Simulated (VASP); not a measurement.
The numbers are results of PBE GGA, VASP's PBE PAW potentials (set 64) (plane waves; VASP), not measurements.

VASP input:

**INCAR**
```
ALGO = Normal
DIPOL = 0.5 0.5 0.5
EDIFF = 1E-6
ENCUT = 400
GGA = PE
IDIPOL = 3
ISMEAR = 1
LASPH = .True.
LCHARG = .False.
LDIPOL = .True.
LMAXMIX = 4
LORBIT = 11
LREAL = .False.
LVHAR = .True.
LWAVE = .False.
NELM = 100
NELMIN = 4
PREC = Normal
SIGMA = 0.1
SYSTEM = Pd16S
```

File POSCAR:
```
Pd16S
1.0
  5.5764177466   0.0000000000   0.0000000000
  0.0000000000   5.5764177466   0.0000000000
  0.0000000000   0.0000000000  20.1058707861
Pd S
16 1
Cart
  1.3873507284   1.3873507284   7.1385099200
  4.1890670182   1.3873507284   7.1385099200
  1.3873507284   4.1890670182   7.1385099200
  4.1890670182   4.1890670182   7.1385099200
  5.5764177466   0.0000000000   9.1057612872
  2.7882088733   0.0000000000   9.0909013598
  5.5764177466   2.7882088733   9.0909013598
  2.7882088733   2.7882088733   9.0860311047
  1.4025060372   1.4025060372  11.0632010378
  4.1739117094   1.4025060372  11.0632010378
  1.4025060372   4.1739117094  11.0632010378
  4.1739117094   4.1739117094  11.0632010378
  5.5764177466   0.0000000000  12.8868999921
  2.7882088733   0.0000000000  13.1166589418
  5.5764177466   2.7882088733  13.1166589418
  2.7882088733   2.7882088733  12.9839711905
  5.5764177466   0.0000000000  15.0459296818
```

### KPOINTS
```
Automatic
0
gamma
 5 5 1
```

POTCAR, in this order: Pd S (PBE.64 set). Program: vasp_std. Read from the step before: WAVECAR.

The run wrote:

### OSZICAR
```
       N       E                     dE             d eps       ncg     rms          rms(c)
DAV:   1    -0.817737367914E+02   -0.81774E+02   -0.95419E-02  1656   0.127E+00    0.193E+00
DAV:   2    -0.888665102413E+02   -0.70928E+01   -0.16852E+01  1660   0.232E+01    0.211E+01
DAV:   3    -0.819034969534E+02    0.69630E+01   -0.58350E+00  1648   0.168E+01    0.437E+00
DAV:   4    -0.817462179497E+02    0.15728E+00   -0.47806E-01  1290   0.315E+00    0.121E+00
DAV:   5    -0.817392409696E+02    0.69770E-02   -0.69325E-02  1314   0.898E-01    0.459E-01
DAV:   6    -0.817384697251E+02    0.77124E-03   -0.12385E-02  1287   0.569E-01    0.259E-01
DAV:   7    -0.817382515198E+02    0.21821E-03   -0.31577E-03  1252   0.313E-01    0.152E-01
DAV:   8    -0.817381825758E+02    0.68944E-04   -0.71827E-04  1257   0.157E-01    0.117E-01
DAV:   9    -0.817381144587E+02    0.68117E-04   -0.15818E-04  1287   0.584E-02    0.861E-02
DAV:  10    -0.817380923122E+02    0.22146E-04   -0.10867E-04  1292   0.631E-02    0.622E-02
DAV:  11    -0.817380835051E+02    0.88071E-05   -0.91480E-05  1268   0.591E-02    0.464E-02
DAV:  12    -0.817380713938E+02    0.12111E-04   -0.46008E-05  1256   0.383E-02    0.236E-02
DAV:  13    -0.817380685339E+02    0.28599E-05   -0.11867E-05  1135   0.204E-02    0.715E-03
DAV:  14    -0.817380698539E+02   -0.13199E-05   -0.44362E-06   793   0.119E-02    0.100E-02
DAV:  15    -0.817380693388E+02    0.51503E-06   -0.17477E-06   697   0.807E-03
   1 F= -.81738069E+02 E0= -.81732538E+02  d E =-.165933E-01
```

OUTCAR:
```
------------------------ aborting loop because EDIFF is reached ----------------------------------------
  FORCE on cell =-STRESS in cart. coord.  units (eV):
  Direction    XX          YY          ZZ          XY          YZ          ZX
  --------------------------------------------------------------------------------------
  Total      -10.0150096    -10.0150096     -2.8488461      0.0000000      0.0000000     -0.0000000
  in kB      -25.6642434    -25.6642434     -7.3003904      0.0000000      0.0000000     -0.0000000
  external PRESSURE =     -19.5429591 kB  Pullay stress =       0.0000000 kB
  volume of cell :      625.22
      direct lattice vectors                 reciprocal lattice vectors
     5.576417747  0.000000000  0.000000000     0.179326594  0.000000000  0.000000000
     0.000000000  5.576417747  0.000000000     0.000000000  0.179326594  0.000000000
     0.000000000  0.000000000 20.105870786     0.000000000  0.000000000  0.049736717
 POSITION                                       TOTAL-FORCE (eV/Angst)
 -----------------------------------------------------------------------------------
      1.38735      1.38735      7.13851         0.034784      0.034784      0.066729
      4.18907      1.38735      7.13851        -0.034784      0.034784      0.066729
      1.38735      4.18907      7.13851         0.034784     -0.034784      0.066729
      4.18907      4.18907      7.13851        -0.034784     -0.034784      0.066729
      0.00000      0.00000      9.10576         0.000000     -0.000000      0.101202
      2.78821      0.00000      9.09090         0.000000     -0.000000     -0.063000
      0.00000      2.78821      9.09090        -0.000000     -0.000000     -0.063000
      2.78821      2.78821      9.08603         0.000000     -0.000000     -0.038664
      1.40251      1.40251     11.06320         0.043253      0.043253     -0.111132
      4.17391      1.40251     11.06320        -0.043253      0.043253     -0.111132
      1.40251      4.17391     11.06320         0.043253     -0.043253     -0.111132
      4.17391      4.17391     11.06320        -0.043253     -0.043253     -0.111132
      0.00000      0.00000     12.88690         0.000000     -0.000000      0.579027
      2.78821      0.00000     13.11666         0.000000     -0.000000      0.132078
      0.00000      2.78821     13.11666         0.000000     -0.000000      0.132078
      2.78821      2.78821     12.98397         0.000000     -0.000000      0.122834
      0.00000      0.00000     15.04593        -0.000000     -0.000000     -0.724944
 -----------------------------------------------------------------------------------
    total drift:                                0.000000      0.000000     -0.020848
  FREE ENERGIE OF THE ION-ELECTRON SYSTEM (eV)
  ---------------------------------------------------
  free  energy   TOTEN  =       -81.7380693388 eV

  energy  without entropy=      -81.7214760779  energy(sigma->0) =      -81.73253825

 total charge

# of ion       s       p       d       tot
------------------------------------------
    1        0.430   0.283   8.514   9.227
    2        0.430   0.283   8.514   9.227
    3        0.430   0.283   8.514   9.227
    4        0.430   0.283   8.514   9.227
    5        0.465   0.442   8.443   9.351
    6        0.466   0.441   8.448   9.355
    7        0.466   0.441   8.448   9.355
    8        0.468   0.443   8.442   9.353
    9        0.469   0.442   8.454   9.365
   10        0.469   0.442   8.454   9.365
   11        0.469   0.442   8.454   9.365
   12        0.469   0.442   8.454   9.365
   13        0.552   0.548   8.427   9.527
   14        0.376   0.269   8.513   9.158
   15        0.376   0.269   8.513   9.158
   16        0.428   0.290   8.523   9.241
   17        1.379   2.183   0.000   3.562
--------------------------------------------------
tot          8.574   8.224 135.632 152.430
```
(Selected blocks of OUTCAR.)

This is a single-point run: the electronic loop converged, but the atoms were not moved and the geometry is not relaxed (forces reach 0.72 eV/Å).

The cell is a thin slab with vacuum, built from Pd (fcc): (100) face, S adsorbed on top of a Pd atom, a site set by hand and not shown to be the most stable one.
